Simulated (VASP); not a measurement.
# InBi (zincblende): one r²SCAN relaxation of cell and atoms in two programs

Start cell

```
In Bi
1.0
     0.00000    3.42798    3.42798
     3.42798    0.00000    3.42798
     3.42798    3.42798    0.00000
In Bi
1 1
Direct
  0.00000 0.00000 0.00000
  0.25000 0.25000 0.25000
```

Datasets and cutoffs are each program's own. VASP's cell holds 28 valence electrons and the unnamed code's 28.

Cutoffs: 600 eV in VASP, 500 eV in the unnamed code. k meshes: 6×6×6 and 6×6×6.

|  | VASP | unnamed code |
| --- | --- | --- |
| relaxed cell vector lengths | 4.780, 4.780, 4.780 Å | 4.781, 4.781, 4.781 Å |
| relaxed cell volume | 77.23 Å³ | 77.28 Å³ |
